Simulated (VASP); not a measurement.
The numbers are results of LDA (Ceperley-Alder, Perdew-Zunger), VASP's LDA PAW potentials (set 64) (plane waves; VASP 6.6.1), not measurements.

Input for VASP

File POSCAR:
```
MgSe
1
    0.0000000000     2.6916030982     2.6916030982
    2.6916030982     0.0000000000     2.6916030982
    2.6916030982     2.6916030982     0.0000000000
Mg Se
1 1
Direct
  0.0000000000   0.0000000000   0.0000000000
  0.5000000000   0.5000000000   0.5000000000
```

KPOINTS:
```
K-points
0
gamma
  9 9 9
0 0 0
```

### INCAR
```
SYSTEM = MgSe
PREC = Accurate; ENCUT = 400; LREAL = .False.
LASPH = .True.
EDIFF = 1E-8; NELM = 100; ALGO = Normal
LMAXMIX = 4
ISMEAR = 0; SIGMA = 0.01
LWAVE = .False.; LCHARG = .False.
LEPSILON = .True.
```

POTCAR, in this order: Mg Se (LDA.64 set). Program: vasp_std.

What VASP printed:

File OSZICAR:
```
...
RMM:   2    -0.364540437076E+02    0.55890E+01   -0.18908E+00   949   0.108E+01
RMM:   3    -0.365168163439E+02   -0.62773E-01   -0.14996E-02   962   0.976E-01
RMM:   4    -0.365176775448E+02   -0.86120E-03   -0.52933E-04   997   0.133E-01
RMM:   5    -0.365176844488E+02   -0.69039E-05   -0.28526E-05  1008   0.182E-02
RMM:   6    -0.365176824381E+02    0.20107E-05    0.15211E-06   998   0.300E-03
RMM:   7    -0.365176790564E+02    0.33817E-05    0.25569E-05   896   0.501E-04
RMM:   8    -0.365176874081E+02   -0.83517E-05   -0.40552E-05   729   0.109E-04
RMM:   9    -0.365176829975E+02    0.44106E-05    0.15958E-07   646   0.491E-05
RMM:  10    -0.365176829995E+02   -0.19415E-08    0.19461E-06   578   0.411E-05
RMM:  11    -0.365176829999E+02   -0.44351E-09    0.18462E-06   509   0.407E-05
RMM:  12    -0.365176830001E+02   -0.23149E-09    0.19713E-06   460   0.407E-05
RMM:  13    -0.365176830000E+02    0.11430E-09    0.17411E-06   403   0.407E-05
 Linear response G [H, r] |phi>, progress :
  Direction:   3
       N       E                     dE             d eps       ncg     rms
RMM:   1    -0.300304472283E+02   -0.30030E+02    0.12192E+02  1207   0.543E+01
RMM:   2    -0.253697235810E+02    0.46607E+01   -0.20000E+00   906   0.946E+00
RMM:   3    -0.253747172122E+02   -0.49936E-02   -0.19270E-02   933   0.859E-01
RMM:   4    -0.253747931535E+02   -0.75941E-04   -0.41912E-04   966   0.115E-01
RMM:   5    -0.253747986556E+02   -0.55021E-05   -0.79025E-06   973   0.151E-02
RMM:   6    -0.253747987982E+02   -0.14262E-06   -0.30962E-07   909   0.246E-03
RMM:   7    -0.253747988043E+02   -0.61148E-08    0.46476E-07   815   0.420E-04
RMM:   8    -0.253747988094E+02   -0.50596E-08    0.98322E-07   663   0.101E-04
RMM:   9    -0.253747988090E+02    0.41042E-09   -0.96275E-08   590   0.506E-05
 Linear response to external field (no local field effect), progress :
  Direction:   1
       N       E                     dE             d eps       ncg     rms          rms(c)
RMM:   1    -0.824543132258E+00   -0.82454E+00   -0.32983E+00  1181   0.379E+00
RMM:   2    -0.833017794063E+00   -0.84747E-02   -0.89434E-03   929   0.562E-01
RMM:   3    -0.833072039690E+00   -0.54246E-04   -0.90164E-05   921   0.442E-02
RMM:   4    -0.833072845696E+00   -0.80601E-06   -0.82622E-07   957   0.445E-03
RMM:   5    -0.833072848458E+00   -0.27616E-08   -0.16894E-08   836   0.503E-04
 Linear response to external field (no local field effect), progress :
  Direction:   2
       N       E                     dE             d eps       ncg     rms          rms(c)
RMM:   1    -0.837933551178E+00   -0.83793E+00   -0.33508E+00  1179   0.374E+00
RMM:   2    -0.846037426954E+00   -0.81039E-02   -0.99209E-03   931   0.594E-01
RMM:   3    -0.846094812570E+00   -0.57386E-04   -0.93746E-05   943   0.454E-02
RMM:   4    -0.846095644776E+00   -0.83221E-06   -0.82849E-07   975   0.449E-03
RMM:   5    -0.846095648410E+00   -0.36339E-08   -0.17298E-08   846   0.512E-04
 Linear response to external field (no local field effect), progress :
  Direction:   3
       N       E                     dE             d eps       ncg     rms          rms(c)
RMM:   1    -0.385814833641E+00   -0.38581E+00   -0.12438E+00  1151   0.276E+00
RMM:   2    -0.389536850442E+00   -0.37220E-02   -0.58271E-03   902   0.437E-01
RMM:   3    -0.389554392717E+00   -0.17542E-04   -0.76430E-05   910   0.377E-02
RMM:   4    -0.389554487667E+00   -0.94950E-07   -0.68655E-07   927   0.383E-03
RMM:   5    -0.389554487725E+00   -0.58013E-10   -0.14845E-08   775   0.438E-04
 Linear response to external field, progress :
  Direction:   1
       N       E                     dE             d eps       ncg     rms          rms(c)
RMM:   1    -0.683307146249E+00   -0.68331E+00   -0.26364E+00  2486   0.342E+00
RMM:   2    -0.689531535704E+00   -0.62244E-02   -0.81097E-03  1954   0.522E-01    0.135E+00
RMM:   3    -0.641192713686E+00    0.48339E-01   -0.43836E-02  1850   0.113E+00    0.695E-01
RMM:   4    -0.655252533763E+00   -0.14060E-01   -0.34187E-02  1904   0.102E+00    0.153E-01
RMM:   5    -0.665305882708E+00   -0.10053E-01   -0.88414E-04  1962   0.212E-01    0.253E-02
RMM:   6    -0.665270227112E+00    0.35656E-04   -0.21532E-05  2014   0.294E-02    0.139E-02
RMM:   7    -0.665537962681E+00   -0.26774E-03   -0.21158E-06  2061   0.102E-02    0.163E-03
RMM:   8    -0.665552048931E+00   -0.14086E-04   -0.24507E-08  2098   0.135E-03    0.353E-04
RMM:   9    -0.665557775381E+00   -0.57264E-05    0.50979E-08  2043   0.324E-04    0.566E-05
RMM:  10    -0.665557905465E+00   -0.13008E-06    0.96513E-08  1174   0.496E-05    0.173E-05
RMM:  11    -0.665557867336E+00    0.38129E-07   -0.21135E-08   895   0.515E-05    0.278E-06
 Linear response to external field, progress :
  Direction:   2
       N       E                     dE             d eps       ncg     rms          rms(c)
RMM:   1    -0.682284431648E+00   -0.68228E+00   -0.26262E+00  2500   0.344E+00
RMM:   2    -0.689530645016E+00   -0.72462E-02   -0.82920E-03  1962   0.532E-01    0.135E+00
RMM:   3    -0.641190371724E+00    0.48340E-01   -0.43805E-02  1855   0.113E+00    0.695E-01
RMM:   4    -0.655252470115E+00   -0.14062E-01   -0.34176E-02  1909   0.102E+00    0.153E-01
RMM:   5    -0.665306871862E+00   -0.10054E-01   -0.88484E-04  1967   0.212E-01    0.253E-02
RMM:   6    -0.665271148243E+00    0.35724E-04   -0.21547E-05  2020   0.294E-02    0.138E-02
RMM:   7    -0.665537465143E+00   -0.26632E-03   -0.21119E-06  2059   0.102E-02    0.161E-03
RMM:   8    -0.665552075168E+00   -0.14610E-04    0.83371E-09  2113   0.135E-03    0.353E-04
RMM:   9    -0.665557764058E+00   -0.56889E-05    0.17784E-07  2046   0.326E-04    0.567E-05
RMM:  10    -0.665557886592E+00   -0.12253E-06    0.57020E-08  1175   0.495E-05    0.170E-05
RMM:  11    -0.665557856617E+00    0.29975E-07   -0.13580E-07   931   0.515E-05    0.291E-06
 Linear response to external field, progress :
  Direction:   3
       N       E                     dE             d eps       ncg     rms          rms(c)
RMM:   1    -0.682699940816E+00   -0.68270E+00   -0.26303E+00  2497   0.344E+00
RMM:   2    -0.689529172963E+00   -0.68292E-02   -0.82826E-03  1962   0.532E-01    0.135E+00
RMM:   3    -0.641190007710E+00    0.48339E-01   -0.43813E-02  1855   0.113E+00    0.695E-01
RMM:   4    -0.655251530212E+00   -0.14062E-01   -0.34172E-02  1909   0.102E+00    0.153E-01
RMM:   5    -0.665307635408E+00   -0.10056E-01   -0.88433E-04  1970   0.212E-01    0.253E-02
RMM:   6    -0.665271242892E+00    0.36393E-04   -0.21490E-05  2018   0.294E-02    0.138E-02
RMM:   7    -0.665537493151E+00   -0.26625E-03   -0.21216E-06  2060   0.102E-02    0.161E-03
RMM:   8    -0.665552070083E+00   -0.14577E-04   -0.29295E-08  2116   0.135E-03    0.353E-04
RMM:   9    -0.665557757190E+00   -0.56871E-05    0.23079E-08  2053   0.326E-04    0.566E-05
RMM:  10    -0.665557893860E+00   -0.13667E-06    0.79463E-08  1177   0.495E-05    0.170E-05
RMM:  11    -0.665557850553E+00    0.43307E-07   -0.47416E-09   917   0.515E-05    0.290E-06
```

OUTCAR:
```
------------------------ aborting loop because EDIFF is reached ----------------------------------------

 HEAD OF MICROSCOPIC STATIC DIELECTRIC TENSOR (INDEPENDENT PARTICLE, excluding Hartree and local field effects)
 ------------------------------------------------------
           7.399029     0.000000     0.000000
          -0.000000     7.399029     0.000000
          -0.000000     0.000000     7.399029
 ------------------------------------------------------

 MACROSCOPIC STATIC DIELECTRIC TENSOR (including local field effects in DFT)
 ------------------------------------------------------
           6.714675     0.000000     0.000000
          -0.000000     6.714675    -0.000000
           0.000000     0.000000     6.714675
 ------------------------------------------------------

 PIEZOELECTRIC TENSOR (including local field effects)  for field in x, y, z        (e  Angst)
          XX          YY          ZZ          XY          YZ          ZX
  --------------------------------------------------------------------------------
  x     0.00000     0.00000     0.00000     0.00000     0.00000     0.00000
  y     0.00000     0.00000     0.00000     0.00000     0.00000     0.00000
  z     0.00000     0.00000     0.00000     0.00000     0.00000     0.00000

 PIEZOELECTRIC TENSOR (including local field effects)  for field in x, y, z        (C/m^2)
          XX          YY          ZZ          XY          YZ          ZX
  --------------------------------------------------------------------------------
  x     0.00000     0.00000     0.00000     0.00000     0.00000     0.00000
  y     0.00000     0.00000     0.00000     0.00000     0.00000     0.00000
  z     0.00000     0.00000     0.00000     0.00000     0.00000     0.00000

 BORN EFFECTIVE CHARGES (including local field effects) (in |e|, cummulative output)
 ---------------------------------------------------------------------------------
 ion    1
    1     2.40387    -0.00000     0.00000
    2    -0.00000     2.40387    -0.00000
    3     0.00000    -0.00000     2.40387
 ion    2
    1    -2.40387     0.00000    -0.00000
    2     0.00000    -2.40387     0.00000
    3    -0.00000     0.00000    -2.40387
```
(Selected blocks of OUTCAR.)

The dielectric response may not be converged in the k-mesh; for small gaps it tends to come out too large.

The compound is MgSe in the rock salt structure. It was relaxed first.
